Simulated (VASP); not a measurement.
# KI in VASP: how settings move the PBE single point, part 2 of 2

The system is KI, a lower-symmetry cell derived from the zincblende prototype, a generated structure that needn't be the ground state.

VASP 6.6.1, plane waves, PAW; reference level PBE. Earlier steps stand in the parts before.

## Step 5: Altered input 3

Input file INCAR:

```
ENCUT = 520.000000
SIGMA = 0.020000
EDIFF = 1.00e-07
GGA = PE
PREC = Accurate
IBRION = -1
ISIF = 2
ISMEAR = -1
NBANDS = 15
NSW = 0
LASPH = .TRUE.
LCHARG = .FALSE.
LWAVE = .FALSE.
LREAL = .FALSE.
NELM = 92
```

Input file KPOINTS:

```
KPOINTS created by Atomic Simulation Environment
0
Monkhorst-Pack
6 6 6
0 0 0
```

Input file POSCAR:

```
K  I
 1.0000000000000000
     0.0000000000000000    3.8667468479000000    4.1443292905000000
     3.8667468479000000    0.0000000000000000    4.1443292905000000
     3.8667468479000000    3.8667468479000000    0.0000000000000000
 K   I
   1   1
Cartesian
  0.0000000000000000  0.0000000000000000  0.0000000000000000
  1.9333734239500000  1.9333734239500000  2.0721646452500000
```

The run is started by

```console
$ mpirun -np 1 vasp_std
```

Standard output, without the iteration lines:

```text
POSCAR found type information on POSCAR K I
 POSCAR found :  2 types and       2 ions
 LDA part: xc-table for (Slater+PW92), standard interpolation
 POSCAR, INCAR and KPOINTS ok, starting setup
 FFT: planning ... GRIDC
 FFT: planning ... GRID_SOFT
 FFT: planning ... GRID
 WAVECAR not read
 entering main loop
```

OSZICAR:

```text
N       E                     dE             d eps       ncg     rms          rms(c)
DAV:   1     0.907279223322E+02    0.90728E+02   -0.59582E+03  1890   0.855E+02
DAV:   2     0.141953261286E+01   -0.89308E+02   -0.82704E+02  2395   0.196E+02
DAV:   3    -0.515542308862E+01   -0.65750E+01   -0.65430E+01  2653   0.474E+01
DAV:   4    -0.556404678791E+01   -0.40862E+00   -0.40852E+00  3356   0.102E+01
DAV:   5    -0.556538036252E+01   -0.13336E-02   -0.13336E-02  2618   0.685E-01    0.297E+00
DAV:   6    -0.538777377829E+01    0.17761E+00   -0.20117E-01  2569   0.213E+00    0.217E+00
DAV:   7    -0.536504345569E+01    0.22730E-01   -0.21575E-01  2737   0.192E+00    0.935E-01
DAV:   8    -0.538103741845E+01   -0.15994E-01   -0.22911E-02  2313   0.836E-01    0.150E-01
DAV:   9    -0.538344029124E+01   -0.24029E-02   -0.38411E-03  2156   0.273E-01    0.108E-01
DAV:  10    -0.538428886111E+01   -0.84857E-03   -0.56748E-04  1898   0.140E-01    0.256E-02
DAV:  11    -0.538439614946E+01   -0.10729E-03   -0.16171E-04  2191   0.666E-02    0.235E-02
DAV:  12    -0.538441757483E+01   -0.21425E-04   -0.23853E-05  1939   0.341E-02    0.880E-03
DAV:  13    -0.538441823963E+01   -0.66480E-06   -0.46343E-07  2935   0.482E-03    0.507E-03
DAV:  14    -0.538441878915E+01   -0.54951E-06   -0.88732E-07  1981   0.463E-03    0.754E-04
DAV:  15    -0.538441879003E+01   -0.88085E-09   -0.58213E-08  2003   0.147E-03
   1 F= -.53844188E+01 E0= -.53844188E+01  d E =-.416368E-12
```

From OUTCAR:

```text
k-points           NKPTS =     63   k-points in BZ     NKDIM =     63   number of bands    NBANDS=     15

   NELECT =      16.0000    total number of electrons

   dimension x,y,z NGX =    42 NGY =   42 NGZ =   42
   dimension x,y,z NGXF=    84 NGYF=   84 NGZF=   84

  energy-cutoff  :      520.00
  volume of cell :      123.93
      direct lattice vectors                 reciprocal lattice vectors
     0.000000000  3.866746848  4.144329290    -0.129307663  0.129307663  0.120646784
     3.866746848  0.000000000  4.144329290     0.129307663 -0.129307663  0.120646784
     3.866746848  3.866746848  0.000000000     0.129307663  0.129307663 -0.120646784

 k-points in reciprocal lattice and weights: KPOINTS created by Atomic Simulation Env
   0.08333333  0.08333333  0.08333333       0.009
   0.25000000  0.08333333  0.08333333       0.019
   0.41666667  0.08333333  0.08333333       0.019
  -0.41666667  0.08333333  0.08333333       0.019
  -0.25000000  0.08333333  0.08333333       0.019
  -0.08333333  0.08333333  0.08333333       0.019
   0.25000000  0.25000000  0.08333333       0.009
   0.41666667  0.25000000  0.08333333       0.019
[... 55 more k-points ...]

 E-fermi :  -1.5839

 k-point     1 :       0.0833    0.0833    0.0833
  band No.  band energies     occupation
      1     -30.6187      2.00000
      2     -14.1196      2.00000
      3     -14.1166      2.00000
      4     -14.1095      2.00000
      5     -12.1704      2.00000
      6      -2.2104      2.00000
      7      -2.1636      2.00000
      8      -2.1410      2.00000
      9       1.8818      0.00000
     10       5.1005      0.00000
     11       5.4884      0.00000
     12       5.9106      0.00000
     13       6.0806      0.00000
     14       6.2060      0.00000
     15       6.6293      0.00000

 k-point     2 :       0.2500    0.0833    0.0833
  band No.  band energies     occupation
      1     -30.6185      2.00000
      2     -14.1355      2.00000
      3     -14.1184      2.00000
      4     -14.1124      2.00000
      5     -12.1386      2.00000
      6      -2.3518      2.00000
      7      -2.1783      2.00000
      8      -2.1528      2.00000
      9       2.3797      0.00000
     10       4.8309      0.00000
     11       5.2031      0.00000
     12       5.5654      0.00000
     13       6.3006      0.00000
     14       6.3895      0.00000
     15       6.5540      0.00000

 k-point     3 :       0.4167    0.0833    0.0833
  band No.  band energies     occupation
      1     -30.6183      2.00000
      2     -14.1626      2.00000
      3     -14.1198      2.00000
      4     -14.1142      2.00000
      5     -12.0913      2.00000
      6      -2.5483      2.00000
      7      -2.2064      2.00000
      8      -2.1499      2.00000
      9       3.2008      0.00000
     10       4.5658      0.00000
     11       4.8564      0.00000
     12       5.1486      0.00000
     13       6.3516      0.00000
     14       6.4428      0.00000
     15       6.5680      0.00000

[... the tables of k-points 4 to 63 left out ...]

  Total        0.1723390      0.1723390      0.1417874      0.0000000     -0.0000000      0.0000000
  in kB        2.2280162      2.2280162      1.8330428      0.0000000     -0.0000000      0.0000000
  external PRESSURE =       2.0963584 kB  Pullay stress =       0.0000000 kB

 POSITION                                       TOTAL-FORCE (eV/Angst)
 -----------------------------------------------------------------------------------
      0.00000      0.00000      0.00000        -0.000000     -0.000000      0.000000
      1.93337      1.93337      2.07216         0.000000      0.000000      0.000000
 -----------------------------------------------------------------------------------
    total drift:                               -0.000000     -0.000000     -0.000000

  FREE ENERGIE OF THE ION-ELECTRON SYSTEM (eV)
  ---------------------------------------------------
  free  energy   TOTEN  =        -5.3844187900 eV

  energy  without entropy=       -5.3844187900  energy(sigma->0) =       -5.38441879
```

It took 2.2 min on 1 MPI rank of Intel Xeon Platinum 8488C, shared host; peak memory 0.32 GiB.

Changed: NELM = 92, shifted mesh. The run ends normally. Against the reference the energy moves by less than 0.1 meV/atom; the gap on the mesh goes from 3.90 to 4.01 eV.

## Step 6: Altered input 4

Input file INCAR:

```
ENCUT = 520.000000
SIGMA = 0.020000
EDIFF = 1.00e-07
GGA = PE
PREC = Accurate
IBRION = -1
ISIF = 2
ISMEAR = -1
NBANDS = 15
NSW = 0
LASPH = .TRUE.
LCHARG = .FALSE.
LWAVE = .FALSE.
LREAL = .FALSE.
NELM = 6
```

Input file KPOINTS:

```
KPOINTS created by Atomic Simulation Environment
0
Gamma
6 6 6
0 0 0
```

Input file POSCAR:

```
K  I
 1.0000000000000000
     0.0000000000000000    3.8667468479000000    4.1443292905000000
     3.8667468479000000    0.0000000000000000    4.1443292905000000
     3.8667468479000000    3.8667468479000000    0.0000000000000000
 K   I
   1   1
Cartesian
  0.0000000000000000  0.0000000000000000  0.0000000000000000
  1.9333734239500000  1.9333734239500000  2.0721646452500000
```

The run is started by

```console
$ mpirun -np 1 vasp_std
```

Printed to the terminal (iteration lines stand in OSZICAR):

```text
POSCAR found type information on POSCAR K I
 POSCAR found :  2 types and       2 ions
 LDA part: xc-table for (Slater+PW92), standard interpolation
 POSCAR, INCAR and KPOINTS ok, starting setup
 FFT: planning ... GRIDC
 FFT: planning ... GRID_SOFT
 FFT: planning ... GRID
 WAVECAR not read
 entering main loop
 -----------------------------------------------------------------------------
|                                                                             |
|           W    W    AA    RRRRR   N    N  II  N    N   GGGG   !!!           |
|           W    W   A  A   R    R  NN   N  II  NN   N  G    G  !!!           |
|           W    W  A    A  R    R  N N  N  II  N N  N  G       !!!           |
|           W WW W  AAAAAA  RRRRR   N  N N  II  N  N N  G  GGG   !            |
|           WW  WW  A    A  R   R   N   NN  II  N   NN  G    G                |
|           W    W  A    A  R    R  N    N  II  N    N   GGGG   !!!           |
|                                                                             |
|     The electronic self-consistency was not achieved in the given           |
|     number of steps (NELM). The forces and other quantities evaluated       |
|     might not be reliable so examine the results carefully. If you find     |
|     spurious results, we suggest increasing NELM, if you were close to      |
|     convergence or switching to a different ALGO or adjusting the           |
|     density mixing parameters otherwise.                                    |
|                                                                             |
 -----------------------------------------------------------------------------
```

OSZICAR:

```text
N       E                     dE             d eps       ncg     rms          rms(c)
DAV:   1     0.920689218666E+02    0.92069E+02   -0.59489E+03   900   0.856E+02
DAV:   2     0.164556216094E+01   -0.90423E+02   -0.84000E+02  1152   0.196E+02
DAV:   3    -0.510213031191E+01   -0.67477E+01   -0.67181E+01  1252   0.484E+01
DAV:   4    -0.556425815082E+01   -0.46213E+00   -0.46198E+00  1621   0.106E+01
DAV:   5    -0.556539601738E+01   -0.11379E-02   -0.11378E-02  1230   0.609E-01    0.297E+00
DAV:   6    -0.538778490751E+01    0.17761E+00   -0.20163E-01  1194   0.213E+00
   1 F= -.53877849E+01 E0= -.53877849E+01  d E =-.438777E-10
```

OUTCAR, selected sections:

```text
k-points           NKPTS =     30   k-points in BZ     NKDIM =     30   number of bands    NBANDS=     15

   NELECT =      16.0000    total number of electrons

   dimension x,y,z NGX =    42 NGY =   42 NGZ =   42
   dimension x,y,z NGXF=    84 NGYF=   84 NGZF=   84

  energy-cutoff  :      520.00
  volume of cell :      123.93
      direct lattice vectors                 reciprocal lattice vectors
     0.000000000  3.866746848  4.144329290    -0.129307663  0.129307663  0.120646784
     3.866746848  0.000000000  4.144329290     0.129307663 -0.129307663  0.120646784
     3.866746848  3.866746848  0.000000000     0.129307663  0.129307663 -0.120646784

 k-points in reciprocal lattice and weights: KPOINTS created by Atomic Simulation Env
   0.00000000  0.00000000  0.00000000       0.005
   0.16666667  0.00000000  0.00000000       0.037
   0.33333333  0.00000000  0.00000000       0.037
   0.50000000  0.00000000  0.00000000       0.019
   0.16666667  0.16666667  0.00000000       0.009
   0.33333333  0.16666667  0.00000000       0.037
   0.50000000  0.16666667  0.00000000       0.037
  -0.33333333  0.16666667  0.00000000       0.037
[... 22 more k-points ...]

 E-fermi :  -2.1423

 k-point     1 :       0.0000    0.0000    0.0000
  band No.  band energies     occupation
      1     -30.5873      2.00000
      2     -14.0898      2.00000
      3     -14.0874      2.00000
      4     -14.0874      2.00000
      5     -12.7562      2.00000
      6      -2.6511      2.00000
      7      -2.6060      2.00000
      8      -2.6060      2.00000
      9       1.3950      0.00000
     10       4.9941      0.00000
     11       5.4688      0.00000
     12       5.6739      0.00000
     13       5.8122      0.00000
     14       5.8124      0.00000
     15       6.4413      0.00000

 k-point     2 :       0.1667    0.0000    0.0000
  band No.  band energies     occupation
      1     -30.5871      2.00000
      2     -14.1101      2.00000
      3     -14.0899      2.00000
      4     -14.0881      2.00000
      5     -12.7245      2.00000
      6      -2.7556      2.00000
      7      -2.6415      2.00000
      8      -2.6019      2.00000
      9       1.7896      0.00000
     10       4.7901      0.00000
     11       5.1313      0.00000
     12       5.3567      0.00000
     13       5.9990      0.00000
     14       6.1650      0.00000
     15       6.2386      0.00000

 k-point     3 :       0.3333    0.0000    0.0000
  band No.  band energies     occupation
      1     -30.5869      2.00000
      2     -14.1508      2.00000
      3     -14.0920      2.00000
      4     -14.0893      2.00000
      5     -12.6642      2.00000
      6      -2.9716      2.00000
      7      -2.6593      2.00000
      8      -2.5942      2.00000
      9       2.6269      0.00000
     10       4.4311      0.00000
     11       4.6714      0.00000
     12       4.9122      0.00000
     13       6.0643      0.00000
     14       6.1722      0.00000
     15       6.3072      0.00000

[... the tables of k-points 4 to 30 left out ...]

  Total        3.4463945      3.4463945      3.2750453      0.0000000      0.0000000      0.0000000
  in kB       44.5553484     44.5553484     42.3401280      0.0000000      0.0000000      0.0000000
  external PRESSURE =      43.8169416 kB  Pullay stress =       0.0000000 kB

 POSITION                                       TOTAL-FORCE (eV/Angst)
 -----------------------------------------------------------------------------------
      0.00000      0.00000      0.00000        -0.000000     -0.000000     -0.000000
      1.93337      1.93337      2.07216         0.000000      0.000000      0.000000
 -----------------------------------------------------------------------------------
    total drift:                               -0.000001     -0.000001     -0.000000

  FREE ENERGIE OF THE ION-ELECTRON SYSTEM (eV)
  ---------------------------------------------------
  free  energy   TOTEN  =        -5.3877849075 eV

  energy  without entropy=       -5.3877849075  energy(sigma->0) =       -5.38778491
```

It took 34 s on 1 MPI rank of Intel Xeon Platinum 8488C, shared host; peak memory 0.24 GiB.

Changed: NELM = 6. It does not converge.

NELM ends the electronic loop before the density is self-consistent; the first few steps don't even update it.

Remedy: leave NELM at 60 or more.

## Step 7: Side by side

This closing draws on all 2 parts.

| run | changed | ending | energy change (meV/atom) | pressure (GPa) | gap on the mesh (eV; negative: overlap) | electronic steps | time | usable |
| --- | --- | --- | --- | --- | --- | --- | --- | --- |
| ref. | – | converged | 0 | 0.2 | 3.90 | 15 | 75 s | yes |
| 1 | ALGO = All, AMIX = 0.2, BMIX = 0.0001, ISMEAR = -5, SIGMA = 0.005 | converged | 0.0 | 0.2 | 3.90 | 19 | 74 s | yes |
| 2 | ISPIN = 2, MAGMOM = 3 3, NELM = 74 | converged | 0.0 | 0.2 | – | 20 | 2.9 min | yes |
| 3 | NELM = 92, shifted mesh | converged | 0.0 | 0.2 | 4.01 | 15 | 2.2 min | yes |
| 4 | NELM = 6 | not converged | – | – | – | 6 | 34 s | no |

Of 4 altered inputs, 1 gave no result, 3 gave usable results.
